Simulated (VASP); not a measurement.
These are PBE GGA, VASP's PBE PAW potentials (set 64) (plane waves; VASP 6.6.1) values and carry that method's errors.

VASP input:

File KPOINTS:
```
Automatic mesh
0
Gamma
1 1 1
0 0 0
```

File POSCAR:
```
CoAl
1.0
  5.7200000000   0.0000000000   0.0000000000
  0.0000000000   5.7200000000   0.0000000000
  0.0000000000   0.0000000000   5.7200000000
Al Co
8 8
Direct
  0.2500000000   0.2500000000   0.2500000000
  0.2500000000   0.2500000000   0.7500000000
  0.2500000000   0.7500000000   0.2500000000
  0.2500000000   0.7500000000   0.7500000000
  0.7500000000   0.2500000000   0.2500000000
  0.7500000000   0.2500000000   0.7500000000
  0.7500000000   0.7500000000   0.2500000000
  0.7500000000   0.7500000000   0.7500000000
  0.0000000000   0.0000000000   0.0000000000
  0.0000000000   0.0000000000   0.5000000000
  0.0000000000   0.5000000000   0.0000000000
  0.0000000000   0.5000000000   0.5000000000
  0.5000000000   0.0000000000   0.0000000000
  0.5000000000   0.0000000000   0.5000000000
  0.5000000000   0.5000000000   0.0000000000
  0.5000000000   0.5000000000   0.5000000000
```

### INCAR
```
# general
SYSTEM      = CoAl
PREC        = Normal
ENCUT       = 300
LREAL       = Auto
ISYM        = 0

# electronic loop
EDIFF       = 1E-5
NELM        = 100
NELMIN      = 4
ALGO        = Fast

# smearing
ISMEAR      = -1
SIGMA       = 0.0689

# functional
GGA         = PE

# ions
IBRION      = 0
NSW         = 50
ISIF        = 2
POTIM       = 1.5
TEBEG       = 800
TEEND       = 800
MDALGO      = 2
SMASS       = -3
RANDOM_SEED = 964857 0 0

# output
LWAVE       = .False.
LCHARG      = .False.
```

POTCAR, in this order: Al Co (PBE.64 set). Program: vasp_gam.

Output of the run:

OSZICAR:
```
...
RMM:  12    -0.921146443626E+02    0.20533E-04   -0.19938E-05    64   0.262E-02    0.173E-01
RMM:  13    -0.921146147752E+02    0.29587E-04   -0.93773E-06    59   0.217E-02    0.147E-01
RMM:  14    -0.921145708366E+02    0.43939E-04   -0.10421E-05    59   0.166E-02    0.810E-02
RMM:  15    -0.921145598897E+02    0.10947E-04   -0.76688E-06    57   0.113E-02    0.766E-02
RMM:  16    -0.921145521123E+02    0.77774E-05   -0.46975E-06    54   0.108E-02
     45 T=   367. E= -.91402327E+02 F= -.92114552E+02 E0= -.91876206E+02  EK= 0.71222E+00 SP= 0.00E+00 SK= 0.00E+00
       N       E                     dE             d eps       ncg     rms          rms(c)
DAV:   1    -0.921278640872E+02   -0.13304E-01   -0.75122E-04   227   0.600E-01    0.362E-01
RMM:   2    -0.922490064442E+02   -0.12114E+00   -0.74040E-02   114   0.162E+00    0.642E+00
RMM:   3    -0.921745946660E+02    0.74412E-01   -0.38306E-02   114   0.157E+00    0.227E+00
RMM:   4    -0.921405214415E+02    0.34073E-01   -0.10078E-02   114   0.735E-01    0.155E+00
RMM:   5    -0.921314183101E+02    0.91031E-02   -0.32877E-03   114   0.456E-01    0.703E-01
RMM:   6    -0.921295521798E+02    0.18661E-02   -0.16326E-03   115   0.264E-01    0.740E-01
RMM:   7    -0.921281905567E+02    0.13616E-02   -0.74768E-04   115   0.183E-01    0.221E-01
RMM:   8    -0.921277965755E+02    0.39398E-03   -0.40121E-04   114   0.107E-01    0.237E-01
RMM:   9    -0.921278003178E+02   -0.37423E-05   -0.13431E-04   107   0.716E-02    0.245E-01
RMM:  10    -0.921277637907E+02    0.36527E-04   -0.64285E-05   101   0.547E-02    0.220E-01
RMM:  11    -0.921277100276E+02    0.53763E-04   -0.30419E-05    72   0.339E-02    0.178E-01
RMM:  12    -0.921276711823E+02    0.38845E-04   -0.12191E-05    59   0.225E-02    0.153E-01
RMM:  13    -0.921276549039E+02    0.16278E-04   -0.79264E-06    57   0.161E-02    0.137E-01
RMM:  14    -0.921276268424E+02    0.28061E-04   -0.83382E-06    59   0.162E-02    0.945E-02
RMM:  15    -0.921276133596E+02    0.13483E-04   -0.68140E-06    56   0.112E-02    0.757E-02
RMM:  16    -0.921276065305E+02    0.68291E-05   -0.42259E-06    55   0.975E-03
     46 T=   374. E= -.91402346E+02 F= -.92127607E+02 E0= -.91889362E+02  EK= 0.72526E+00 SP= 0.00E+00 SK= 0.00E+00
       N       E                     dE             d eps       ncg     rms          rms(c)
DAV:   1    -0.921448972092E+02   -0.17284E-01   -0.10236E-03   212   0.531E-01    0.305E-01
RMM:   2    -0.922310454902E+02   -0.86148E-01   -0.53062E-02   114   0.137E+00    0.558E+00
RMM:   3    -0.921811098056E+02    0.49936E-01   -0.27118E-02   114   0.132E+00    0.203E+00
RMM:   4    -0.921549909108E+02    0.26119E-01   -0.72914E-03   114   0.631E-01    0.140E+00
RMM:   5    -0.921476684719E+02    0.73224E-02   -0.25654E-03   114   0.401E-01    0.554E-01
RMM:   6    -0.921459381155E+02    0.17304E-02   -0.11025E-03   114   0.224E-01    0.593E-01
RMM:   7    -0.921451044442E+02    0.83367E-03   -0.56337E-04   115   0.150E-01    0.180E-01
RMM:   8    -0.921448672513E+02    0.23719E-03   -0.27128E-04   110   0.968E-02    0.200E-01
RMM:   9    -0.921448254533E+02    0.41798E-04   -0.10585E-04   105   0.619E-02    0.163E-01
RMM:  10    -0.921448060125E+02    0.19441E-04   -0.49196E-05    92   0.432E-02    0.162E-01
RMM:  11    -0.921447800275E+02    0.25985E-04   -0.26400E-05    64   0.285E-02    0.129E-01
RMM:  12    -0.921447640545E+02    0.15973E-04   -0.69413E-06    59   0.179E-02    0.120E-01
RMM:  13    -0.921447595811E+02    0.44733E-05   -0.32779E-06    52   0.116E-02
     47 T=   383. E= -.91402359E+02 F= -.92144760E+02 E0= -.91906455E+02  EK= 0.74240E+00 SP= 0.00E+00 SK= 0.00E+00
       N       E                     dE             d eps       ncg     rms          rms(c)
DAV:   1    -0.921662608976E+02   -0.21497E-01   -0.50463E-04   180   0.635E-01    0.541E-01
RMM:   2    -0.924263102727E+02   -0.26005E+00   -0.16792E-01   114   0.245E+00    0.886E+00
RMM:   3    -0.922517533634E+02    0.17456E+00   -0.85448E-02   114   0.234E+00    0.300E+00
RMM:   4    -0.921867354000E+02    0.65018E-01   -0.20024E-02   114   0.101E+00    0.192E+00
RMM:   5    -0.921725559652E+02    0.14179E-01   -0.63535E-03   114   0.610E-01    0.107E+00
RMM:   6    -0.921687662571E+02    0.37897E-02   -0.31263E-03   115   0.380E-01    0.870E-01
RMM:   7    -0.921665720399E+02    0.21942E-02   -0.13092E-03   115   0.233E-01    0.291E-01
RMM:   8    -0.921658649575E+02    0.70708E-03   -0.72459E-04   116   0.148E-01    0.222E-01
RMM:   9    -0.921659293004E+02   -0.64343E-04   -0.24599E-04   110   0.924E-02    0.307E-01
RMM:  10    -0.921658556905E+02    0.73610E-04   -0.11154E-04   105   0.672E-02    0.232E-01
RMM:  11    -0.921657790363E+02    0.76654E-04   -0.51645E-05    87   0.433E-02    0.190E-01
RMM:  12    -0.921657384254E+02    0.40611E-04   -0.19956E-05    63   0.289E-02    0.166E-01
RMM:  13    -0.921657164263E+02    0.21999E-04   -0.11454E-05    59   0.217E-02    0.148E-01
RMM:  14    -0.921656777043E+02    0.38722E-04   -0.10750E-05    58   0.166E-02    0.892E-02
RMM:  15    -0.921656625077E+02    0.15197E-04   -0.91513E-06    59   0.129E-02    0.719E-02
RMM:  16    -0.921656546152E+02    0.78925E-05   -0.60128E-06    54   0.117E-02
     48 T=   394. E= -.91402298E+02 F= -.92165655E+02 E0= -.91927478E+02  EK= 0.76336E+00 SP= 0.00E+00 SK= 0.00E+00
       N       E                     dE             d eps       ncg     rms          rms(c)
DAV:   1    -0.921904541110E+02   -0.24792E-01   -0.50078E-04   172   0.570E-01    0.516E-01
RMM:   2    -0.924313596418E+02   -0.24091E+00   -0.15338E-01   114   0.233E+00    0.873E+00
RMM:   3    -0.922746028561E+02    0.15676E+00   -0.78038E-02   114   0.222E+00    0.298E+00
RMM:   4    -0.922107221787E+02    0.63881E-01   -0.19135E-02   114   0.100E+00    0.191E+00
RMM:   5    -0.921954142207E+02    0.15308E-01   -0.56586E-03   114   0.597E-01    0.762E-01
RMM:   6    -0.921922287696E+02    0.31855E-02   -0.21087E-03   114   0.302E-01    0.838E-01
RMM:   7    -0.921906979864E+02    0.15308E-02   -0.13787E-03   120   0.200E-01    0.273E-01
RMM:   8    -0.921901377604E+02    0.56023E-03   -0.59708E-04   117   0.138E-01    0.224E-01
RMM:   9    -0.921900502042E+02    0.87556E-04   -0.18073E-04   107   0.929E-02    0.190E-01
RMM:  10    -0.921900262733E+02    0.23931E-04   -0.58565E-05    92   0.455E-02    0.200E-01
RMM:  11    -0.921900059353E+02    0.20338E-04   -0.24288E-05    64   0.290E-02    0.177E-01
RMM:  12    -0.921899847659E+02    0.21169E-04   -0.14889E-05    59   0.240E-02    0.161E-01
RMM:  13    -0.921899632329E+02    0.21533E-04   -0.88882E-06    59   0.214E-02    0.140E-01
RMM:  14    -0.921899259861E+02    0.37247E-04   -0.90609E-06    59   0.156E-02    0.806E-02
RMM:  15    -0.921899168748E+02    0.91113E-05   -0.62898E-06    59   0.101E-02
     49 T=   406. E= -.91402310E+02 F= -.92189917E+02 E0= -.91951734E+02  EK= 0.78761E+00 SP= 0.00E+00 SK= 0.00E+00
       N       E                     dE             d eps       ncg     rms          rms(c)
DAV:   1    -0.922171999985E+02   -0.27274E-01   -0.49835E-04   156   0.637E-01    0.463E-01
RMM:   2    -0.924130467211E+02   -0.19585E+00   -0.12318E-01   114   0.210E+00    0.792E+00
RMM:   3    -0.922871521620E+02    0.12589E+00   -0.62982E-02   114   0.199E+00    0.275E+00
RMM:   4    -0.922344582902E+02    0.52694E-01   -0.15928E-02   114   0.912E-01    0.177E+00
RMM:   5    -0.922227015587E+02    0.11757E-01   -0.50686E-03   114   0.551E-01    0.101E+00
RMM:   6    -0.922194709033E+02    0.32307E-02   -0.22119E-03   114   0.331E-01    0.819E-01
RMM:   7    -0.922175220850E+02    0.19488E-02   -0.11535E-03   116   0.202E-01    0.242E-01
RMM:   8    -0.922170384228E+02    0.48366E-03   -0.48906E-04   115   0.131E-01    0.261E-01
RMM:   9    -0.922169093989E+02    0.12902E-03   -0.16272E-04   108   0.887E-02    0.182E-01
RMM:  10    -0.922168874531E+02    0.21946E-04   -0.55060E-05    77   0.348E-02    0.198E-01
RMM:  11    -0.922168595625E+02    0.27891E-04   -0.26925E-05    68   0.308E-02    0.163E-01
RMM:  12    -0.922168311399E+02    0.28423E-04   -0.11579E-05    59   0.224E-02    0.144E-01
RMM:  13    -0.922168076036E+02    0.23536E-04   -0.92592E-06    58   0.165E-02    0.111E-01
RMM:  14    -0.922167976490E+02    0.99546E-05   -0.63161E-06    58   0.160E-02
     50 T=   420. E= -.91402384E+02 F= -.92216798E+02 E0= -.91978716E+02  EK= 0.81441E+00 SP= 0.00E+00 SK= 0.00E+00
```

### OUTCAR
```
------------------------ aborting loop because EDIFF is reached ----------------------------------------
  FORCE on cell =-STRESS in cart. coord.  units (eV):
  Direction    XX          YY          ZZ          XY          YZ          ZX
  --------------------------------------------------------------------------------------
  Total        8.5541498      9.4717884      9.0817677     -0.2001328     -0.2726746     -0.1193187
  in kB       73.2317387     81.0876071     77.7486551     -1.7133292     -2.3343562     -1.0214823
  external PRESSURE =      77.3560003 kB  Pullay stress =       0.0000000 kB
  kinetic pressure (ideal gas correction) =      4.58 kB
  total pressure  =     81.93 kB
  Total+kin.    78.231      85.032      82.536      -0.573      -4.012      -3.543
  volume of cell :      187.15
      direct lattice vectors                 reciprocal lattice vectors
     5.720000000  0.000000000  0.000000000     0.174825175  0.000000000  0.000000000
     0.000000000  5.720000000  0.000000000     0.000000000  0.174825175  0.000000000
     0.000000000  0.000000000  5.720000000     0.000000000  0.000000000  0.174825175
 POSITION                                       TOTAL-FORCE (eV/Angst)
 -----------------------------------------------------------------------------------
      1.50127      1.39762      1.49740        -0.784059      0.211651     -0.497540
      1.56745      1.44849      4.26758        -1.573902     -0.226044      0.208572
      1.41541      4.37322      1.37221         0.038845     -0.698538      0.444966
      1.46153      4.27717      4.17159        -0.462320      0.125179      1.163706
      4.39039      1.40714      1.46850        -1.153084      0.231312     -0.568912
      4.38708      1.36589      4.29213        -0.907247      1.022116      0.176268
      4.26790      4.29497      1.41387        -0.129832     -0.131564      0.144805
      4.29713      4.30598      4.29512        -0.294845     -0.507235     -0.046279
      5.64079      5.66758      0.02231         1.242131      0.234214     -0.147168
      5.71387      0.05924      2.90561         1.021579     -0.640044     -0.585190
      5.68299      2.87825      5.66183         0.986372     -0.020811      0.320284
      5.64711      2.86494      2.83249         1.051439      0.083950      0.168988
      2.90407      0.06892      5.65982        -0.125779     -0.518105      0.598102
      2.89668      5.68474      2.89338        -0.134833      0.019568     -0.532826
      2.74521      2.81475      0.07377         1.006241      0.465139     -0.338692
      2.90242      2.84593      2.87731         0.254564      0.335854     -0.504006
 -----------------------------------------------------------------------------------
    total drift:                                0.035268     -0.013360      0.005078
  FREE ENERGIE OF THE ION-ELECTRON SYSTEM (eV)
  ---------------------------------------------------
  free  energy   TOTEN  =       -92.2167976490 eV

  energy  without entropy=      -91.7406345186  energy(sigma->0) =      -91.97871608
  ENERGY OF THE ELECTRON-ION-THERMOSTAT SYSTEM (eV)
  ---------------------------------------------------
% ion-electron   TOTEN  =       -92.216798  see above
  kinetic energy EKIN   =         0.814414
  kin. lattice  EKIN_LAT=         0.000000  (temperature  420.04 K)
  nose potential ES     =         0.000000
  nose kinetic   EPS    =         0.000000
  ---------------------------------------------------
  total energy   ETOTAL =       -91.402384 eV
```
(Selected blocks of OUTCAR.)

File CONTCAR:
```
CoAl
   1.00000000000000
     5.7199999999999998    0.0000000000000000    0.0000000000000000
     0.0000000000000000    5.7199999999999998    0.0000000000000000
     0.0000000000000000    0.0000000000000000    5.7199999999999998
  Al              Co
     8     8
Direct
     0.2624598676165587    0.2443383106751692    0.2617835493254699
     0.2740293631758290    0.2532322951758124    0.7460799841125535
     0.2474499080632404    0.7645490383660609    0.2398961236617691
     0.2555123458532549    0.7477575607784640    0.7292982966017248
     0.7675506464152648    0.2460042020492622    0.2567310056482455
     0.7669715578283097    0.2387912345065862    0.7503722246254581
     0.7461369366377496    0.7508686074570258    0.2471797397790160
     0.7512456757180596    0.7527942143970267    0.7508952842880019
    -0.0138477170065245   -0.0091643549631774    0.0039012005091919
    -0.0010717736677091    0.0103567066465663    0.5079732945441893
    -0.0064706430069018    0.5031912687859653   -0.0101700057706535
    -0.0127437697093518    0.5008637827111789    0.4951911167891628
     0.5077051798332077    0.0120496726528277   -0.0105218408175775
     0.5064124508828317   -0.0061651346687469    0.5058365313618356
     0.4799319038691254    0.4920898996995888    0.0128962984634553
     0.5074156710366978    0.4975402255817392    0.5030261127549261
```

At this cut-off the stress carries a Pulay error, which pulls relaxed volumes low.

The cell is a supercell, built from CoAl (CsCl type). Its lattice is the typed one, not relaxed at this level. The run is not spin-polarised, so no magnetic state was tried. Γ alone is too coarse a mesh for a metal in a 16-atom cell, so the energies, forces and pressure are not converged and show only how such a run goes. With SMASS = -3 the run keeps the total energy, not the temperature: 800 K sets only the starting velocities, and part of that kinetic energy turns into potential energy as the atoms leave their ideal sites.
